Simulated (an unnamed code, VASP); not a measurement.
# Mg35Ta in two plane-wave programs

Aim: how closely do two programs agree when they are given the same cell, functional and k mesh? The structure shown is the end of the VASP relaxation below.

Main program and level: unnamed code; plane waves, with VASP 6.6.1 beside it; single point at PBEsol.

### Step 1. The structure

The cell holds 36 atoms: 1 Ta and 35 Mg. Its edges and angles: a = 9.551 Å, b = 9.551 Å, c = 10.221 Å, α = 90.0°, β = 90.0°, γ = 120.0°. It derives from Mg. Nearest the centre at fractional (0.000, 0.000, 0.000): Ta1 at 0.00 Å, Mg36 at 3.06 Å, Mg35 at 3.06 Å, Mg20 at 3.06 Å, Mg19 at 3.06 Å, Mg23 at 3.06 Å, Mg24 at 3.06 Å, Mg7 at 3.10 Å.

### Step 2. VASP: relaxation, PBEsol

This run makes the geometry at which the two programs are then compared.

Lines of VASP's logs that name or quote its potential files are left out.

INCAR

```
SYSTEM = Mg35Ta
PREC = Normal
ENCUT = 300
EDIFF = 1E-05
NELM = 120
ISMEAR = 1
SIGMA = 0.2
LREAL = Auto
ALGO = Fast
GGA = PS
NBANDS = 64
LASPH = .TRUE.
LORBIT = 11
LWAVE = .FALSE.
LCHARG = .TRUE.
KPAR = 4
IBRION = 2
NSW = 50
ISIF = 2
EDIFFG = -0.03
POTIM = 0.4
MAXMIX = 40
ISYM = 2
```

POSCAR

```
Mg35Ta
1.0
    9.5507405628      0.0000000000      0.0000000000
   -4.7753702814      8.2711839522      0.0000000000
    0.0000000000      0.0000000000     10.2209445440
Ta Mg
1 35
Direct
    0.0000000000      0.0000000000      0.0000000000
    0.0000000000      0.0000000000      0.5000000000
    0.0000000000      0.3333333300      0.0000000000
    0.0000000000      0.3333333300      0.5000000000
    0.0000000000      0.6666666700      0.0000000000
    0.0000000000      0.6666666700      0.5000000000
    0.3333333300      0.0000000000      0.0000000000
    0.3333333300      0.0000000000      0.5000000000
    0.3333333300      0.3333333300      0.0000000000
    0.3333333300      0.3333333300      0.5000000000
    0.3333333300      0.6666666700      0.0000000000
    0.3333333300      0.6666666700      0.5000000000
    0.6666666700      0.0000000000      0.0000000000
    0.6666666700      0.0000000000      0.5000000000
    0.6666666700      0.3333333300      0.0000000000
    0.6666666700      0.3333333300      0.5000000000
    0.6666666700      0.6666666700      0.0000000000
    0.6666666700      0.6666666700      0.5000000000
    0.1111111100      0.2222222200      0.2500000000
    0.1111111100      0.2222222200      0.7500000000
    0.1111111100      0.5555555600      0.2500000000
    0.1111111100      0.5555555600      0.7500000000
    0.1111111100      0.8888888900      0.2500000000
    0.1111111100      0.8888888900      0.7500000000
    0.4444444400      0.2222222200      0.2500000000
    0.4444444400      0.2222222200      0.7500000000
    0.4444444400      0.5555555600      0.2500000000
    0.4444444400      0.5555555600      0.7500000000
    0.4444444400      0.8888888900      0.2500000000
    0.4444444400      0.8888888900      0.7500000000
    0.7777777800      0.2222222200      0.2500000000
    0.7777777800      0.2222222200      0.7500000000
    0.7777777800      0.5555555600      0.2500000000
    0.7777777800      0.5555555600      0.7500000000
    0.7777777800      0.8888888900      0.2500000000
    0.7777777800      0.8888888900      0.7500000000
```

KPOINTS

```
Automatic mesh
0
Gamma
4 4 4
0 0 0
```

PAW data sets: Ta and Mg (PBE family, release 64).

Started as:

```console
> mpirun -np 4 vasp_std
```

Numbers of over 12 decimals in the logs are rounded to 6 here.

What it wrote:

```text
[banner, memory and clock lines left out]
running    4 mpi-ranks, on    1 nodes
[...]
|                                                                             |
|               ----> ADVICE to this user running VASP <----                  |
|                                                                             |
|     You enforced a specific xc type in the INCAR file but a different       |
|     [... a line on the potential file left out ...]
|     I HOPE YOU KNOW WHAT YOU ARE DOING!                                     |
|                                                                             |

 LDA part: xc-table for (Slater+PW92), standard interpolation
 POSCAR, INCAR and KPOINTS ok, starting setup
[...]
entering main loop
       N       E                     dE             d eps       ncg     rms          rms(c)
DAV:   1     0.340941539706E+02    0.34094E+02   -0.15508E+04  1536   0.551E+02
DAV:   2    -0.648298010726E+02   -0.98924E+02   -0.91298E+02  1816   0.806E+01
DAV:   3    -0.716981626012E+02   -0.68684E+01   -0.64105E+01  2112   0.161E+01
DAV:   4    -0.719800324421E+02   -0.28187E+00   -0.27758E+00  1888   0.304E+00
[...]
RMM:  12    -0.708263776732E+02   -0.32415E-04   -0.60487E-04  1590   0.492E-02    0.249E-02
RMM:  13    -0.708263841785E+02   -0.65053E-05   -0.11553E-04  1380   0.207E-02    0.123E-02
RMM:  14    -0.708263898039E+02   -0.56254E-05   -0.37530E-05  1185   0.104E-02
   1 F= -.70826390E+02 E0= -.70819177E+02  d E =-.708264E+02
[... from here on, the cycles between the ionic steps are left out ...]
   2 F= -.70886233E+02 E0= -.70878678E+02  d E =-.598427E-01
   3 F= -.70999884E+02 E0= -.70991239E+02  d E =-.173494E+00
   4 F= -.70913906E+02 E0= -.70903122E+02  d E =-.875162E-01
   5 F= -.71019164E+02 E0= -.71009898E+02  d E =-.192775E+00
   6 F= -.71019207E+02 E0= -.71009905E+02  d E =-.192818E+00
   7 F= -.71021815E+02 E0= -.71012567E+02  d E =-.260788E-02
   8 F= -.71024555E+02 E0= -.71015547E+02  d E =-.534793E-02
[...]
reached required accuracy - stopping structural energy minimisation
```

Hardware: 4 MPI ranks of AMD EPYC 7R43 (Zen 3), shared host.

Parts of OUTCAR (step 2):

```text
  Total       -2.6483365     -2.6483365     -2.8201369      0.0000000      0.0000000      0.0000000
  in kB       -5.2551848     -5.2551848     -5.5960941      0.0000000      0.0000000      0.0000000
  external PRESSURE =      -5.3688213 kB  Pullay stress =       0.0000000 kB

 POSITION                                       TOTAL-FORCE (eV/Angst)
 -----------------------------------------------------------------------------------
     -4.77537      8.27118     10.22094        -0.000000      0.000000      0.000000
     -4.77537      8.27118      5.11047        -0.000000      0.000000      0.000000
     -1.54441      2.69076     10.22094        -0.002214      0.003427      0.000000
     -1.57820      2.74179      5.11047         0.002000      0.005086      0.000000
     -3.21731      5.58831     10.22094         0.001861     -0.003631      0.000000
     -3.19001      5.53353      5.11047         0.005404     -0.000811      0.000000
     -1.67290      8.26330     10.22094         0.004075      0.000204      0.000000
     -1.61181      8.26705      5.11047         0.003404     -0.004275      0.000000
      1.54441      2.69076     10.22094         0.002214      0.003427      0.000000
      1.57820      2.74179      5.11047        -0.002000      0.005086      0.000000
     -0.00000      5.51412     10.22094        -0.000000      0.000000      0.000000
     -0.00000      5.51412      5.11047        -0.000000      0.000000      0.000000
      1.67290      8.26330     10.22094        -0.004075      0.000204      0.000000
      1.61181      8.26705      5.11047        -0.003404     -0.004275      0.000000
[...]
-----------------------------------------------------------------------------------
    total drift:                               -0.000028      0.000016      0.000000

  FREE ENERGIE OF THE ION-ELECTRON SYSTEM (eV)
  ---------------------------------------------------
  free  energy   TOTEN  =       -71.0245552819 eV

  energy  without entropy=      -70.9975289812  energy(sigma->0) =      -71.01554652

 reached required accuracy - stopping structural energy minimisation

[... 2 further parts left out ...]
[key lines of the parts left out:]
E-fermi :   2.6851
```

This run has no spin polarisation. Its electron count is odd, so without a moment it is a metal by construction. The PAW data sets were made with PBE, which is usual practice but a small mismatch for other functionals. The data set Ta keeps the semicore shell frozen, which is cheaper and a little less accurate. The run keeps the 12 symmetry operations of its start, so it cannot find a distortion of lower symmetry.

### Step 3. The unnamed code: single point, PBEsol

The unnamed code runs on its default PAW (the set named soft_2) files.

The same cell, functional, mesh and smearing now go to the unnamed code, which takes its cutoff from its data sets.

input.yaml

```yaml
crystal:
  lattice:
    - [9.55074056, 0.0, 0.0]
    - [-4.77537028, 8.27118395, 0.0]
    - [0.0, 0.0, 10.22094454]
  atoms:
    - { symbol: Ta, position: [0.0, 0.0, 0.0] }
    - { symbol: Mg, position: [0.0, 0.0, 0.5] }
    - { symbol: Mg, position: [0.00095316, 0.32531767, 0.0] }
    - { symbol: Mg, position: [0.00049945, 0.3314869, 0.5] }
    - { symbol: Mg, position: [0.00095316, 0.6756355, 0.0] }
    - { symbol: Mg, position: [0.00049945, 0.66901255, 0.5] }
    - { symbol: Mg, position: [0.3243645, 0.99904684, 0.0] }
    - { symbol: Mg, position: [0.33098745, 0.99950055, 0.5] }
    - { symbol: Mg, position: [0.3243645, 0.32531767, 0.0] }
    - { symbol: Mg, position: [0.33098745, 0.3314869, 0.5] }
    - { symbol: Mg, position: [0.33333333, 0.66666667, 0.0] }
    - { symbol: Mg, position: [0.33333333, 0.66666667, 0.5] }
    - { symbol: Mg, position: [0.67468233, 0.99904684, 0.0] }
    - { symbol: Mg, position: [0.6685131, 0.99950055, 0.5] }
    - { symbol: Mg, position: [0.66666667, 0.33333333, 0.0] }
    - { symbol: Mg, position: [0.66666667, 0.33333333, 0.5] }
    - { symbol: Mg, position: [0.67468233, 0.6756355, 0.0] }
    - { symbol: Mg, position: [0.6685131, 0.66901255, 0.5] }
    - { symbol: Mg, position: [0.10772886, 0.21545771, 0.24282354] }
    - { symbol: Mg, position: [0.10772886, 0.21545771, 0.75717646] }
    - { symbol: Mg, position: [0.11030405, 0.55515203, 0.25076468] }
    - { symbol: Mg, position: [0.11030405, 0.55515203, 0.74923532] }
    - { symbol: Mg, position: [0.10772886, 0.89227114, 0.24282354] }
    - { symbol: Mg, position: [0.10772886, 0.89227114, 0.75717646] }
    - { symbol: Mg, position: [0.44418302, 0.22209151, 0.25065443] }
    - { symbol: Mg, position: [0.44418302, 0.22209151, 0.74934557] }
    - { symbol: Mg, position: [0.44484797, 0.55515203, 0.25076468] }
    - { symbol: Mg, position: [0.44484797, 0.55515203, 0.74923532] }
    - { symbol: Mg, position: [0.44484797, 0.88969595, 0.25076468] }
    - { symbol: Mg, position: [0.44484797, 0.88969595, 0.74923532] }
    - { symbol: Mg, position: [0.77790849, 0.22209151, 0.25065443] }
    - { symbol: Mg, position: [0.77790849, 0.22209151, 0.74934557] }
    - { symbol: Mg, position: [0.77790849, 0.55581698, 0.25065443] }
    - { symbol: Mg, position: [0.77790849, 0.55581698, 0.74934557] }
    - { symbol: Mg, position: [0.78454229, 0.89227114, 0.24282354] }
    - { symbol: Mg, position: [0.78454229, 0.89227114, 0.75717646] }
hamiltonian:
  xc: pbesol
  pseudopotentials: { kind: paw }
kpoints:
  mp_grid: { grid: [4, 4, 4] }
scf:
  occupations: { method: methfessel_paxton, width: 0.2 }
  n_extra_bands: 13
output:
  forces: true
  eigenvalues: true
```

Started as:

```console
> dft run input.yaml --threads 8 --pin off --max-ram 18432MiB --backend cpu --events-out ev --progress --plain --runs-dir out
```

What it wrote:

```text
scf.n_extra_bands = 13 over 182 filled bands (N_el = 363.0): the run solves 195 bands
Engine: dft, aarch64-unknown-linux-gnu
Pseudopotentials: kind: paw
Pseudopotential: Ta, paw, valence charge 13, recommended cutoff 420 eV (normal), Ta.paw
Pseudopotential: Mg, paw, valence charge 10, recommended cutoff 420 eV (normal), Mg.paw
Functional definition: PBEsol
  exchange = pbesol_x
  correlation = pbesol_c
Crystal: 36 atoms, lattice volume = 807.413 Å³
Basis set: ecut = 420 eV, 15731 PW (Γ), exchange–correlation on 128×128×144 points (8 copies of the dense FFT grid, shifted against one another)
Bands: 195, of which v1, the nominal top of the filled ones, is band 182 counted from 1 (181 counted from 0)
Symmetry: 12 space group operations
Space group: P-6m2 (ITA 187), of the structure as read, at distance tolerance 9.3e-5 Å
k-points: 12 of 64 (time reversal used)
Non-local potential: Ta, projectors of the file, l = 0: 3, l = 1: 2, l = 2: 2, l = 3: 1
Non-local potential: Mg, projectors of the file, l = 0: 3, l = 1: 2, l = 2: 1
PAW form: soft (Blöchl's): semilocal exchange-correlation on the pseudo side does not see the compensation charge
PAW frozen core: Ta, regenerated for the run's functional, and the local potential with it (the file was generated under x = pbe(κ = 0.804, μ = 0.219515), c = pbe(β = 0.066725))
PAW frozen core: Mg, regenerated for the run's functional, and the local potential with it (the file was generated under x = pbe(κ = 0.804, μ = 0.219515), c = pbe(β = 0.066725))
PAW one-centre angular grid: Ta, 590 points (default); XC on 64 Gauss nodes
PAW one-centre angular grid: Mg, 110 points (default); XC on 64 Gauss nodes
Initial density: superposition of atomic densities (neutral atoms: chi_scale 0, normalization atom), corrected by the library's trained network
Initial wavefunctions: pseudopotential atomic-orbital guess
Functional: x = pbesol(κ = 0.804, μ = 0.123457), c = pbesol(β = 0.046)
SCF iter   1: F=—  HF=-76726.451795 eV  |F-HF|=—  |Δ(HF+E_count)|=         —  Δρ=2.62e-3  dr2=1.36e-1  ethr=1.77e-3  ⟨swp⟩=5.1  Hψ=8507  notcnv=0
preconditioner: auto → Kerker (q_TF=auto, 2.388 Å⁻¹)  [metal: Δε(μ)=0.015 eV  Ē_g=3.474 eV  σ=0.200 eV  W_gap=0.06  n_scr=198 (ndim 8)  ℏωp=11.3 eV  f_vac=0.000  D(μ)=19.90/eV (n_scr^D=144)]
SCF iter   2: F=—  HF=-76726.430323 eV  |F-HF|=—  |Δ(HF+E_count)|=   2.15e-2  S|Δr|=    0.00e0  Δρ=1.16e-3  dr2=3.20e-2  ethr=3.75e-5  ⟨swp⟩=1.7  Hψ=2952  notcnv=0
SCF iter   3: F=—  HF=-76726.426722 eV  |F-HF|=—  |Δ(HF+E_count)|=   3.60e-3  S|Δr|=    0.00e0  Δρ=3.39e-4  dr2=3.03e-3  ethr=8.80e-6  ⟨swp⟩=2.0  Hψ=2515  notcnv=0
SCF iter   4: F=—  HF=-76726.426236 eV  |F-HF|=—  |Δ(HF+E_count)|=   4.86e-4  S|Δr|=    0.00e0  Δρ=5.85e-5  dr2=9.13e-5  ethr=8.35e-7  ⟨swp⟩=2.0  Hψ=2790  notcnv=0
SCF iter   5: F=—  HF=-76726.426483 eV  |F-HF|=—  |Δ(HF+E_count)|=   2.47e-4  S|Δr|=    0.00e0  Δρ=2.19e-5  dr2=5.26e-6  ethr=2.51e-8  ⟨swp⟩=2.0  Hψ=2876  notcnv=0
SCF iter   6: F=—  HF=-76726.426483 eV  |F-HF|=—  |Δ(HF+E_count)|=   2.68e-7  S|Δr|=    0.00e0  Δρ=3.62e-6  dr2=2.54e-7  ethr=1.45e-9  ⟨swp⟩=2.0  Hψ=4265  notcnv=0
SCF iter   7: F=-76726.426483 eV  HF=-76726.426483 eV  |F-HF|=5.09e-9  |Δ(HF+E_count)|=   5.24e-8  S|Δr|=    0.00e0  Δρ=8.79e-7  dr2=1.02e-8  ethr=2.75e-11  ⟨swp⟩=6.7  Hψ=9300  notcnv=0
SCF 1 converged in 7 iterations: F = -76726.426483 eV  dr2 = 1.02e-8
  greatest PAW one-centre occupation: 1.000 electrons in one spin orbital (limit 2), on the Mg atom at site 18 (counted from 0), in its partial waves of l = 0
SCF converged after 7 iterations
Stability not checked: this state was not tested for a lower state beside it, because cold or Methfessel-Paxton smearing, or corrected tetrahedra, fill the levels in a way that the test cannot read (fill_not_monotonic; see scf.lower_state_search)
Free energy (F): -76726.426483 eV
Harris-Foulkes:  -76726.426483 eV  (|F-HF|=5.09e-9)
Internal energy: -76726.399507 eV  (E = F + TS)
E sigma→0 (E₀):  -76726.419739 eV
Entropy (-TS):   -0.026976 eV (-0.749 meV/atom)
Fermi energy:    5.973651 eV
--- Per-component energies (eV) ---
  E_band       = -12577.211727
  E_kinetic    = 2986.647812
  E_local      = -57279.382962  (includes V_loc(G=0)·N_el)
  E_nonlocal   = 3389.201612
  E_hartree    = 20429.171847
  E_xc         = -1201.220639
  E_vxc        = -1479.917783  (∫ρ·V_xc dr)
  E_paw        = -18114.952958  (= ΣΔE_a)
  E_vpaw       = -1052.108992  (= ΣTr[D̂ρ^β])
  E_aug_tail   = 0.000068  (compensation charges beyond the density's cutoff)
  E_ewald      = -26938.138113
  E_core_change = 2.273826  (= ΣΔE_core)
  E_smearing   = -0.026976  (= −TS)
  E_closure    = 0.000000  (closes the sum)
  Σ components = -76726.426483   (vs F -76726.426483, Δ=0.00e0)
--- Forces (eV/Å), atoms counted from 1 ---
  atom   1  Ta     0.00000000     0.00000000     0.00000000
  atom   2  Mg     0.00000000    -0.00000000    -0.00000000
  atom   3  Mg    -0.00403503     0.00552561    -0.00000000
  atom   4  Mg     0.00260164     0.00409532    -0.00000000
  atom   5  Mg     0.00276781    -0.00625724    -0.00000000
  atom   6  Mg     0.00484747     0.00020543    -0.00000000
  atom   7  Mg     0.00680283     0.00073163    -0.00000000
  atom   8  Mg     0.00224583    -0.00430075    -0.00000000
  atom   9  Mg     0.00403503     0.00552561    -0.00000000
  atom  10  Mg    -0.00260164     0.00409532    -0.00000000
  atom  11  Mg    -0.00000000     0.00000000     0.00000000
  atom  12  Mg     0.00000000     0.00000000    -0.00000000
  atom  13  Mg    -0.00680283     0.00073163     0.00000000
  atom  14  Mg    -0.00224583    -0.00430075    -0.00000000
  atom  15  Mg     0.00000000    -0.00000000    -0.00000000
  atom  16  Mg     0.00000000    -0.00000000    -0.00000000
  atom  17  Mg    -0.00276781    -0.00625724     0.00000000
  atom  18  Mg    -0.00484747     0.00020543    -0.00000000
  atom  19  Mg     0.00000000     0.01337056    -0.00114829
  atom  20  Mg    -0.00000000     0.01337056     0.00114829
  atom  21  Mg    -0.00339584    -0.00196059    -0.00022946
  atom  22  Mg    -0.00339584    -0.00196059     0.00022946
  atom  23  Mg     0.01157924    -0.00668528    -0.00114829
  atom  24  Mg     0.01157924    -0.00668528     0.00114829
[...]
atom  29  Mg     0.00000000     0.00392117    -0.00022946
  atom  30  Mg     0.00000000     0.00392117     0.00022946
  atom  31  Mg    -0.00296383     0.00171117     0.00976973
  atom  32  Mg    -0.00296383     0.00171117    -0.00976973
  atom  33  Mg     0.00000000    -0.00342233     0.00976973
  atom  34  Mg     0.00000000    -0.00342233    -0.00976973
  atom  35  Mg    -0.01157924    -0.00668528    -0.00114829
  atom  36  Mg    -0.01157924    -0.00668528     0.00114829
  max |Σ_I F_I| component: 1.86e-16 eV/Å
--- Band table (eV; the first three rows and the last of 12) ---
  k-point 0: bands = [... 178 lower, 6.2044, 6.2387, 6.3975, 6.4342, 6.4342, 6.5318, 6.5318, 6.6102, ... 9 higher]
  k-point 1: bands = [... 178 lower, 5.8118, 5.8118, 5.9683, 6.0188, 6.0188, 6.0381, 6.0384, 6.5995, ... 9 higher]
  k-point 2: bands = [... 178 lower, 5.7104, 5.7160, 5.7160, 5.7335, 5.8561, 5.8561, 6.4722, 6.4899, ... 9 higher]
  k-point 11: bands = [... 178 lower, 5.3328, 5.5670, 5.9552, 6.0228, 6.0244, 6.1198, 6.2872, 6.5495, ... 9 higher]
```

The job ended after 36 s (8 threads of Arm Neoverse N1, shared host; peak memory 5.6 GiB).

### Step 4. Comparison

Known differences besides the PAW data sets themselves: the data sets hold 363 valence electrons in the unnamed code (default PAW (the set named soft_2) files) and 75 in VASP; the cutoff is 420 eV in the unnamed code and 300 eV in VASP (PREC = Normal, projectors in real space); the unnamed code makes its cores anew for this functional, VASP keeps those of its PBE data sets. Total energies have different zeros and are not compared.

At this near-relaxed geometry the largest component of a force difference is 3 meV/Å.

### Step 5. Summary of results

| Property | Result |
| --- | --- |
| r.m.s. force difference (single point, PBEsol) | 1.1 meV/Å |

In words: The r.m.s. force difference is 1.1 meV/Å (single point, PBEsol), within the 12 meV/Å picked in this series as the mark of a large difference. How closely two codes agree says nothing of how well the functional describes the real material.

[Lines on the potential files, build, host, timing and source positions are cut from VASP's logs without a mark.]

[Logs are printed without paths, hosts, clocks, repeated set-up lines and the standing remarks that a program may print on its own settings, such as how far it seeks lower states.]

[Hosts, paths, dates, database ids (printed as entryN), source tags and the programs' standing remarks are cut or masked in the printed files.]
